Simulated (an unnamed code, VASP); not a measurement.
## Cross-check of Ta32Cu55 (Cu(111) on Ta(110), film 8.4 A thick) between VASP and the unnamed code

One calculation is typed for both programs; each brings its own data sets. How far apart do they land? The cell is taken from a series of runs on this material, whose earlier steps may have relaxed, scaled, displaced or heated it; both programs get it as it stands.

Calculated with the unnamed code; plane waves, with VASP 6.6.1 beside it; PBE.

## (1) The structure

The cell holds 87 atoms: 32 Ta and 55 Cu. Cell: a = 6.640 Å, b = 9.390 Å, c = 31.687 Å, α = 90.0°, β = 90.0°, γ = 90.0°. It derives from Ta. As first built, before any earlier steps moved the atoms or strained the cell (in the runner's words): Cu(111) slab, 5 repeats (8.4 A between outer planes), strained in the plane by up to 3.6 % to a cell of 62 A^2 of Ta(110) (4 repeats);, lowest layers held; starting gap 2.25 A. Of 4 lateral registries the lowest after a short relaxation was kept. Relaxed with the MACE-MP-0b2 potential. Lattice constants are starting values near those of PBE. Vacuum lies along c.

## (2) VASP: single point, PBE

With cell and atoms fixed, the geometry can't cause a difference; cores, projectors, grids and the points listed under the comparison can.

Lines of VASP's logs that name or quote its potential files are left out.

Input file INCAR:

```
SYSTEM = Ta32Cu55
PREC = Accurate
ENCUT = 520
EDIFF = 1E-06
NELM = 120
ISMEAR = -1
SIGMA = 0.1
LREAL = Auto
ALGO = Normal
GGA = PE
NBANDS = 560
LASPH = .TRUE.
LORBIT = 11
LWAVE = .FALSE.
LCHARG = .FALSE.
ISIF = 2
GGA_COMPAT = .FALSE.
KPAR = 4
```

Input file POSCAR:

```
Ta32Cu55
1.0
    6.6400000000      0.0000000000      0.0000000000
    0.0000000000      9.3903800000      0.0000000000
    0.0000000000      0.0000000000     31.6874600000
Ta Cu
32 55
Direct
    0.0013300000      0.4993000000      0.2224400000
    0.2492400000      0.5002300000      0.2959900000
    0.9973800000      0.4996500000      0.3694800000
    0.2523800000      0.4945600000      0.4423300000
    0.2489200000      0.7512900000      0.2198600000
    0.4978900000      0.7524500000      0.2961700000
    0.2473500000      0.7495000000      0.3688000000
    0.4943500000      0.7546200000      0.4418400000
    0.0030000000      0.0015200000      0.2209400000
    0.2489100000      0.0000100000      0.2949300000
    0.9982900000      0.9999200000      0.3678500000
    0.2471800000      0.0028000000      0.4408500000
    0.2506000000      0.2528400000      0.2208500000
    0.5047000000      0.2493500000      0.2946900000
    0.2475300000      0.2496800000      0.3684800000
    0.4978300000      0.2467400000      0.4411000000
    0.4989900000      0.4997900000      0.2218000000
    0.7506700000      0.4972100000      0.2945600000
    0.4990700000      0.5002400000      0.3686900000
    0.7344800000      0.5007000000      0.4419700000
    0.7486900000      0.7520700000      0.2207600000
    0.9975200000      0.7512100000      0.2950000000
    0.7496900000      0.7507100000      0.3697300000
    0.0114500000      0.7497600000      0.4426400000
    0.5054900000      0.9990900000      0.2201700000
    0.7457900000      0.0018600000      0.2948700000
    0.4987300000      0.0001300000      0.3685800000
    0.7558300000      0.0010100000      0.4410600000
    0.7530700000      0.2522600000      0.2204600000
    0.9993500000      0.2483800000      0.2945400000
    0.7486300000      0.2500600000      0.3679900000
    0.9894400000      0.2501700000      0.4408000000
    0.9091500000      0.7529000000      0.5145200000
    0.8784500000      0.9112400000      0.5767800000
    0.7381700000      0.7890700000      0.6431300000
    0.9633800000      0.7603800000      0.7091900000
    0.9130400000      0.9129600000      0.7741900000
    0.2015000000      0.5824200000      0.5132500000
    0.1499700000      0.7277800000      0.5786000000
    0.0104800000      0.6058200000      0.6442200000
    0.2357500000      0.5778100000      0.7097100000
    0.1864400000      0.7312500000      0.7746600000
    0.5707400000      0.6527100000      0.5113700000
    0.5141300000      0.8126600000      0.5771200000
    0.3736500000      0.6974400000      0.6437600000
    0.5996000000      0.6692400000      0.7092900000
    0.5499600000      0.8222900000      0.7742900000
    0.8642600000      0.4765700000      0.5120400000
    0.7889700000      0.6293300000      0.5792000000
    0.6454700000      0.5140000000      0.6440200000
    0.8714500000      0.4864100000      0.7095100000
    0.8228000000      0.6399700000      0.7746800000
    0.1391700000      0.3038000000      0.5089200000
    0.0675800000      0.4504900000      0.5784900000
    0.9180500000      0.3328600000      0.6427400000
    0.1432200000      0.3045000000      0.7089800000
    0.0947800000      0.4573400000      0.7747900000
    0.4871500000      0.3997300000      0.5078000000
    0.4253100000      0.5418300000      0.5781500000
    0.2829300000      0.4234500000      0.6439700000
    0.5073800000      0.3956800000      0.7095700000
    0.4588900000      0.5489700000      0.7749800000
    0.7494100000      0.2111600000      0.5047700000
    0.7002700000      0.3602000000      0.5758200000
    0.5554900000      0.2430600000      0.6425900000
    0.7797400000      0.2145900000      0.7087600000
    0.7306500000      0.3665500000      0.7747900000
    0.0087300000      0.0224000000      0.5047800000
    0.9739800000      0.1807300000      0.5734600000
    0.8285800000      0.0634400000      0.6420000000
    0.0529500000      0.0335700000      0.7084700000
    0.0027700000      0.1848200000      0.7743700000
    0.3856800000      0.1143500000      0.5088000000
    0.3405700000      0.2709300000      0.5761800000
    0.1910900000      0.1523600000      0.6417100000
    0.4162000000      0.1235200000      0.7083200000
    0.3667000000      0.2753000000      0.7744700000
    0.6345700000      0.9257700000      0.5100900000
    0.6099000000      0.0905700000      0.5749600000
    0.4650300000      0.9712700000      0.6419100000
    0.6900400000      0.9424700000      0.7083800000
    0.6395600000      0.0941500000      0.7740600000
    0.2786200000      0.8375100000      0.5072400000
    0.2432700000      0.9971900000      0.5748300000
    0.1011100000      0.8814000000      0.6430000000
    0.3267600000      0.8516900000      0.7087300000
    0.2761400000      0.0036200000      0.7741000000
```

Input file KPOINTS:

```
Automatic mesh
0
Gamma
3 2 1
0 0 0
```

PAW data sets: Ta_pv and Cu (PBE family, release 64).

Started as:

```bash
$ mpirun -np 8 vasp_std
```

Numbers of over 12 decimals in the logs are rounded to 6 here.

The program printed:

```text
[banner, memory and clock lines left out]
running    8 mpi-ranks, on    1 nodes
[...]
|                                                                             |
|           W    W    AA    RRRRR   N    N  II  N    N   GGGG   !!!           |
|           W    W   A  A   R    R  NN   N  II  NN   N  G    G  !!!           |
|           W    W  A    A  R    R  N N  N  II  N N  N  G       !!!           |
|           W WW W  AAAAAA  RRRRR   N  N N  II  N  N N  G  GGG   !            |
|           WW  WW  A    A  R   R   N   NN  II  N   NN  G    G                |
|           W    W  A    A  R    R  N    N  II  N    N   GGGG   !!!           |
|                                                                             |
|     For optimal performance we recommend to set                             |
|       NCORE = 2 up to number-of-cores-per-socket                            |
|     NCORE specifies how many cores store one orbital (NPAR=cpu/NCORE).      |
|     This setting can greatly improve the performance of VASP for DFT.       |
|     The default, NCORE=1 might be grossly inefficient on modern             |
|     multi-core architectures or massively parallel machines. Do your        |
|     Unfortunately you need to use the default for GW and RPA                |
|     calculations (for HF NCORE is supported but not extensively tested      |
|     yet).                                                                   |
|                                                                             |

 LDA part: xc-table for (Slater+PW92), standard interpolation
 POSCAR, INCAR and KPOINTS ok, starting setup
[...]
entering main loop
       N       E                     dE             d eps       ncg     rms          rms(c)
DAV:   1     0.125252912027E+05    0.12525E+05   -0.42201E+05  4544   0.224E+03
DAV:   2     0.170285718208E+04   -0.10822E+05   -0.10461E+05  4480   0.632E+02
DAV:   3    -0.302823747874E+03   -0.20057E+04   -0.18675E+04  4480   0.285E+02
DAV:   4    -0.636518848633E+03   -0.33370E+03   -0.27763E+03  6968   0.108E+02
[...]
DAV:  44    -0.565732181838E+03   -0.27053E-05   -0.36492E-07  2704   0.269E-03    0.773E-04
DAV:  45    -0.565732184181E+03   -0.23435E-05   -0.33881E-07  2808   0.180E-03    0.808E-04
DAV:  46    -0.565732184973E+03   -0.79219E-06   -0.19787E-07  2624   0.208E-03
   1 F= -.56573218E+03 E0= -.56477364E+03  d E =-.191709E+01
```

OUTCAR, selected parts (step 2):

```text
  FREE ENERGIE OF THE ION-ELECTRON SYSTEM (eV)
  ---------------------------------------------------
  free  energy   TOTEN  =      -565.7321849735 eV

  energy  without entropy=     -563.8150912445  energy(sigma->0) =     -564.77363811
```

## (3) the unnamed code: single point, PBE

The unnamed code runs on its default PAW (the set named soft_2) files.

The same cell, functional, mesh and smearing now go to the unnamed code, which takes its cutoff from its data sets.

Input file input.yaml:

```yaml
crystal:
  lattice:
    - [6.64, 0.0, 0.0]
    - [0.0, 9.39038, 0.0]
    - [0.0, 0.0, 31.68746]
  atoms:
    - { symbol: Ta, position: [0.00133, 0.4993, 0.22244] }
    - { symbol: Ta, position: [0.24924, 0.50023, 0.29599] }
    - { symbol: Ta, position: [0.99738, 0.49965, 0.36948] }
    - { symbol: Ta, position: [0.25238, 0.49456, 0.44233] }
    - { symbol: Ta, position: [0.24892, 0.75129, 0.21986] }
    - { symbol: Ta, position: [0.49789, 0.75245, 0.29617] }
    - { symbol: Ta, position: [0.24735, 0.7495, 0.3688] }
    - { symbol: Ta, position: [0.49435, 0.75462, 0.44184] }
    - { symbol: Ta, position: [0.003, 0.00152, 0.22094] }
    - { symbol: Ta, position: [0.24891, 1.0e-05, 0.29493] }
    - { symbol: Ta, position: [0.99829, 0.99992, 0.36785] }
    - { symbol: Ta, position: [0.24718, 0.0028, 0.44085] }
    - { symbol: Ta, position: [0.2506, 0.25284, 0.22085] }
    - { symbol: Ta, position: [0.5047, 0.24935, 0.29469] }
    - { symbol: Ta, position: [0.24753, 0.24968, 0.36848] }
    - { symbol: Ta, position: [0.49783, 0.24674, 0.4411] }
    - { symbol: Ta, position: [0.49899, 0.49979, 0.2218] }
    - { symbol: Ta, position: [0.75067, 0.49721, 0.29456] }
    - { symbol: Ta, position: [0.49907, 0.50024, 0.36869] }
    - { symbol: Ta, position: [0.73448, 0.5007, 0.44197] }
    - { symbol: Ta, position: [0.74869, 0.75207, 0.22076] }
    - { symbol: Ta, position: [0.99752, 0.75121, 0.295] }
    - { symbol: Ta, position: [0.74969, 0.75071, 0.36973] }
    - { symbol: Ta, position: [0.01145, 0.74976, 0.44264] }
    - { symbol: Ta, position: [0.50549, 0.99909, 0.22017] }
    - { symbol: Ta, position: [0.74579, 0.00186, 0.29487] }
    - { symbol: Ta, position: [0.49873, 0.00013, 0.36858] }
    - { symbol: Ta, position: [0.75583, 0.00101, 0.44106] }
    - { symbol: Ta, position: [0.75307, 0.25226, 0.22046] }
    - { symbol: Ta, position: [0.99935, 0.24838, 0.29454] }
    - { symbol: Ta, position: [0.74863, 0.25006, 0.36799] }
    - { symbol: Ta, position: [0.98944, 0.25017, 0.4408] }
    - { symbol: Cu, position: [0.90915, 0.7529, 0.51452] }
    - { symbol: Cu, position: [0.87845, 0.91124, 0.57678] }
    - { symbol: Cu, position: [0.73817, 0.78907, 0.64313] }
    - { symbol: Cu, position: [0.96338, 0.76038, 0.70919] }
    - { symbol: Cu, position: [0.91304, 0.91296, 0.77419] }
    - { symbol: Cu, position: [0.2015, 0.58242, 0.51325] }
    - { symbol: Cu, position: [0.14997, 0.72778, 0.5786] }
    - { symbol: Cu, position: [0.01048, 0.60582, 0.64422] }
    - { symbol: Cu, position: [0.23575, 0.57781, 0.70971] }
    - { symbol: Cu, position: [0.18644, 0.73125, 0.77466] }
    - { symbol: Cu, position: [0.57074, 0.65271, 0.51137] }
    - { symbol: Cu, position: [0.51413, 0.81266, 0.57712] }
    - { symbol: Cu, position: [0.37365, 0.69744, 0.64376] }
    - { symbol: Cu, position: [0.5996, 0.66924, 0.70929] }
    - { symbol: Cu, position: [0.54996, 0.82229, 0.77429] }
    - { symbol: Cu, position: [0.86426, 0.47657, 0.51204] }
    - { symbol: Cu, position: [0.78897, 0.62933, 0.5792] }
    - { symbol: Cu, position: [0.64547, 0.514, 0.64402] }
    - { symbol: Cu, position: [0.87145, 0.48641, 0.70951] }
    - { symbol: Cu, position: [0.8228, 0.63997, 0.77468] }
    - { symbol: Cu, position: [0.13917, 0.3038, 0.50892] }
    - { symbol: Cu, position: [0.06758, 0.45049, 0.57849] }
    - { symbol: Cu, position: [0.91805, 0.33286, 0.64274] }
    - { symbol: Cu, position: [0.14322, 0.3045, 0.70898] }
    - { symbol: Cu, position: [0.09478, 0.45734, 0.77479] }
    - { symbol: Cu, position: [0.48715, 0.39973, 0.5078] }
    - { symbol: Cu, position: [0.42531, 0.54183, 0.57815] }
    - { symbol: Cu, position: [0.28293, 0.42345, 0.64397] }
    - { symbol: Cu, position: [0.50738, 0.39568, 0.70957] }
    - { symbol: Cu, position: [0.45889, 0.54897, 0.77498] }
    - { symbol: Cu, position: [0.74941, 0.21116, 0.50477] }
    - { symbol: Cu, position: [0.70027, 0.3602, 0.57582] }
    - { symbol: Cu, position: [0.55549, 0.24306, 0.64259] }
    - { symbol: Cu, position: [0.77974, 0.21459, 0.70876] }
    - { symbol: Cu, position: [0.73065, 0.36655, 0.77479] }
    - { symbol: Cu, position: [0.00873, 0.0224, 0.50478] }
    - { symbol: Cu, position: [0.97398, 0.18073, 0.57346] }
    - { symbol: Cu, position: [0.82858, 0.06344, 0.642] }
    - { symbol: Cu, position: [0.05295, 0.03357, 0.70847] }
    - { symbol: Cu, position: [0.00277, 0.18482, 0.77437] }
    - { symbol: Cu, position: [0.38568, 0.11435, 0.5088] }
    - { symbol: Cu, position: [0.34057, 0.27093, 0.57618] }
    - { symbol: Cu, position: [0.19109, 0.15236, 0.64171] }
    - { symbol: Cu, position: [0.4162, 0.12352, 0.70832] }
    - { symbol: Cu, position: [0.3667, 0.2753, 0.77447] }
    - { symbol: Cu, position: [0.63457, 0.92577, 0.51009] }
    - { symbol: Cu, position: [0.6099, 0.09057, 0.57496] }
    - { symbol: Cu, position: [0.46503, 0.97127, 0.64191] }
    - { symbol: Cu, position: [0.69004, 0.94247, 0.70838] }
    - { symbol: Cu, position: [0.63956, 0.09415, 0.77406] }
    - { symbol: Cu, position: [0.27862, 0.83751, 0.50724] }
    - { symbol: Cu, position: [0.24327, 0.99719, 0.57483] }
    - { symbol: Cu, position: [0.10111, 0.8814, 0.643] }
    - { symbol: Cu, position: [0.32676, 0.85169, 0.70873] }
    - { symbol: Cu, position: [0.27614, 0.00362, 0.7741] }
kpoints:
  mp_grid: { grid: [3, 2, 1] }
hamiltonian:
  xc: pbe
scf:
  occupations: { method: fermi_dirac, width: 0.1 }
output:
  forces: true
  eigenvalues: true
```

Started as:

```bash
$ dft run input.yaml --threads 11 --pin off --max-ram 102400MiB --backend cuda --events-out ev --progress --plain --runs-dir out
```

The program printed:

```text
Engine: dft, x86_64-unknown-linux-gnu
Pseudopotentials: kind: paw
Pseudopotential: Ta, paw, valence charge 13, recommended cutoff 420 eV (normal), Ta.paw
Pseudopotential: Cu, paw, valence charge 19, recommended cutoff 420 eV (normal), Cu.paw
Functional definition: PBE
  parameter kappa = 0.804
  parameter beta = 0.066725
  exchange = pbe_x(kappa = kappa, mu = beta*pi^2/3)
  correlation = pbe_c(beta = beta)
device memory: the entry about to start is reckoned to put 41.0 GiB on a device that reports 78.6 GiB free
GPU FFT provider: cuFFT
GPU libraries: cuBLAS 13.8.2, cuFFT 12.4.0, cuSOLVER 12.3.4
Crystal: 87 atoms, lattice volume = 1975.780 Å³
Basis set: ecut = 420 eV, 38569 PW (Γ), exchange–correlation on 90×128×432 points (8 copies of the dense FFT grid, shifted against one another)
Bands: 877, of which v1, the nominal top of the filled ones, is band 731 counted from 1 (730 counted from 0)
Symmetry: 1 space group operations
Space group: P1 (ITA 1), of the structure as read, at distance tolerance 1.3e-4 Å
k-points: 4 of 6 (time reversal used)
Non-local potential: Ta, projectors of the file, l = 0: 3, l = 1: 2, l = 2: 2, l = 3: 1
Non-local potential: Cu, projectors of the file, l = 0: 3, l = 1: 2, l = 2: 3, l = 3: 1
PAW form: soft (Blöchl's): semilocal exchange-correlation on the pseudo side does not see the compensation charge
PAW one-centre angular grid: Ta, 590 points (default); XC on 64 Gauss nodes
PAW one-centre angular grid: Cu, 590 points (default); XC on 64 Gauss nodes
Initial density: superposition of atomic densities (neutral atoms: chi_scale 0, normalization atom), corrected by the library's trained network
Initial wavefunctions: pseudopotential atomic-orbital guess
GPU buffer pool allocated for 622080 grid points (all kernels)
GPU transforms: local potential and band sums: pruned to the plane-wave sphere, on 45×64×216
Functional: x = pbe(κ = 0.804, μ = 0.219515), c = pbe(β = 0.066725)
SCF iter   1: F=—  HF=-682200.144197 eV  |F-HF|=—  |Δ(HF+E_count)|=         —  Δρ=1.06e-2  dr2=8.81e1  ethr=1.77e-3  ⟨swp⟩=7.0  Hψ=12845  notcnv=0  defer=143
preconditioner: auto → LDOS  [metal: Δε(μ)=0.003 eV  Ē_g=5.962 eV  σ=0.100 eV  W_gap=0.01  n_scr=580 (ndim 8)  ℏωp=23.1 eV  f_vac=0.348  D(μ)=51.64/eV (n_scr^D=346)  β→1.0]
SCF iter   2: F=—  HF=-682199.159818 eV  |F-HF|=—  |Δ(HF+E_count)|=   9.84e-1  Δρ=3.11e-3  dr2=1.88e0  ethr=1.77e-3  ⟨swp⟩=1.2  Hψ=4037  notcnv=0  defer=242
SCF iter   3: F=—  HF=-682199.206778 eV  |F-HF|=—  |Δ(HF+E_count)|=   4.70e-2  Δρ=3.53e-3  dr2=2.14e-1  ethr=1.29e-4  ⟨swp⟩=2.2  Hψ=4623  notcnv=0  defer=319
SCF iter   4: F=—  HF=-682199.197265 eV  |F-HF|=—  |Δ(HF+E_count)|=   9.51e-3  Δρ=1.61e-3  dr2=6.89e-2  ethr=1.46e-5  ⟨swp⟩=2.0  Hψ=4964  notcnv=0  defer=319
SCF iter   5: F=—  HF=-682199.205682 eV  |F-HF|=—  |Δ(HF+E_count)|=   8.42e-3  Δρ=3.11e-4  dr2=1.32e-3  ethr=4.71e-6  ⟨swp⟩=2.0  Hψ=4519  notcnv=0  defer=319
SCF iter   6: F=—  HF=-682199.166000 eV  |F-HF|=—  |Δ(HF+E_count)|=   3.97e-2  Δρ=1.77e-4  dr2=4.51e-4  ethr=9.03e-8  ⟨swp⟩=2.5  Hψ=6881  notcnv=0  defer=319
SCF iter   7: F=—  HF=-682199.166148 eV  |F-HF|=—  |Δ(HF+E_count)|=   1.48e-4  Δρ=6.03e-5  dr2=7.22e-5  ethr=3.09e-8  ⟨swp⟩=2.0  Hψ=5749  notcnv=0  defer=319
SCF iter   8: F=—  HF=-682199.183136 eV  |F-HF|=—  |Δ(HF+E_count)|=   1.70e-2  Δρ=3.51e-5  dr2=2.33e-5  ethr=4.94e-9  ⟨swp⟩=2.0  Hψ=5001  notcnv=0  defer=303
SCF iter   9: F=—  HF=-682199.183137 eV  |F-HF|=—  |Δ(HF+E_count)|=   5.12e-7  Δρ=1.23e-5  dr2=2.85e-6  ethr=1.59e-9  ⟨swp⟩=2.0  Hψ=4680  notcnv=0  defer=303
SCF iter  10: F=—  HF=-682199.183140 eV  |F-HF|=—  |Δ(HF+E_count)|=   3.71e-6  Δρ=6.85e-6  dr2=7.03e-7  ethr=1.95e-10  ⟨swp⟩=3.2  Hψ=6313  notcnv=0  defer=303
SCF iter  11: F=—  HF=-682199.183141 eV  |F-HF|=—  |Δ(HF+E_count)|=   1.15e-6  Δρ=2.93e-6  dr2=1.53e-7  ethr=4.81e-11  ⟨swp⟩=2.2  Hψ=5056  notcnv=0  defer=303
SCF iter  12: F=-682199.183142 eV  HF=-682199.183142 eV  |F-HF|=1.72e-8  |Δ(HF+E_count)|=   4.84e-7  Δρ=1.16e-6  dr2=4.79e-8  ethr=6.84e-12  ⟨swp⟩=14.0  Hψ=15845  notcnv=0
SCF 1 converged in 12 iterations: F = -682199.183142 eV  dr2 = 4.79e-8
  greatest PAW one-centre occupation: 1.000 electrons in one spin orbital (limit 2), on the Cu atom at site 61 (counted from 0), in its partial waves of l = 0
SCF converged after 12 iterations
Free energy (F): -682199.183142 eV
Harris-Foulkes:  -682199.183142 eV  (|F-HF|=1.72e-8)
Internal energy: -682197.260798 eV  (E = F + TS)
E sigma→0 (E₀):  -682198.221970 eV
Entropy (-TS):   -1.922344 eV (-22.096 meV/atom)
Fermi energy:    9.293907 eV
--- Per-component energies (eV) ---
  E_band       = -34908.723726
  E_kinetic    = 28171.905315
  E_local      = -3443299.840430  (includes V_loc(G=0)·N_el)
  E_nonlocal   = 21910.842505
  E_hartree    = 1699809.439616
  E_xc         = -11891.019777
  E_vxc        = -12851.488985  (∫ρ·V_xc dr)
  E_paw        = -360145.585186  (= ΣΔE_a)
[...]
k-point 3: bands = [... 727 lower, 9.0884, 9.0996, 9.1168, 9.1332, 9.1608, 9.1772, 9.2068, 9.2386, ... 142 higher]
```

Wall time 5 s (1 × NVIDIA H100 80GB HBM3 with 11 threads of AMD EPYC 7R13 (Zen 3), shared host); peak memory 1.6 GiB.

## (4) Differences

Known differences besides the potentials themselves: the data sets hold 1461 valence electrons in the unnamed code (on its default PAW (the set named soft_2) files) and 957 in VASP; the cutoff is 420 eV in the unnamed code and 520 eV in VASP (PREC = Accurate, projectors in real space). Total energies have different zeros and are not compared.

Forces on 7 of the 87 atoms, those with the largest forces and the largest differences (eV/Å; atoms numbered as in POSCAR):

```
atom         unnamed x, y, z            VASP x, y, z
 Ta4   0.041, -0.185, -1.421   0.044, -0.182, -1.461
 Ta8   -0.017, 0.147, -1.413   -0.018, 0.146, -1.449
Ta12    0.066, 0.050, -1.425    0.066, 0.046, -1.456
Ta20   -0.271, 0.048, -1.469   -0.273, 0.051, -1.512
Ta24   0.250, -0.010, -1.481   0.252, -0.013, -1.524
Ta28    0.095, 0.097, -1.469    0.098, 0.096, -1.505
Ta32  -0.149, -0.070, -1.475  -0.152, -0.069, -1.514
```

The forces differ by 8.6 meV/Å r.m.s., which is 2.3 % of the r.m.s. force of 0.371 eV/Å (both taken over all components). Where the cell holds vacuum, a pressure given here is an average over it and none of the material.

## (5) Results

| Property | Result |
| --- | --- |
| r.m.s. force difference (single point, PBE) | 2.3 % of the r.m.s. force |

**Reading.** The r.m.s. force difference is 2.3 % of the r.m.s. force (single point, PBE), within the 3 % picked in this series as the mark of a large difference. The data sets hold unlike numbers of valence electrons (1461 in the unnamed code and 957 in VASP), so part of the differences may come from the potentials. Such differences can come from data sets, numerical settings and the points named under the comparisons, not from the functional's error against experiment.

[Lines on the potential files, build, host, timing and source positions are cut from VASP's logs without a mark.]

[Logs are printed without paths, hosts, clocks, repeated set-up lines and the standing remarks that a program may print on its own settings, such as how far it seeks lower states.]

[Hosts, paths, dates, database ids (printed as entryN), source tags and the programs' standing remarks are cut or masked in the printed files.]

[VASP runs that did not converge can be left out without a line of their own.]
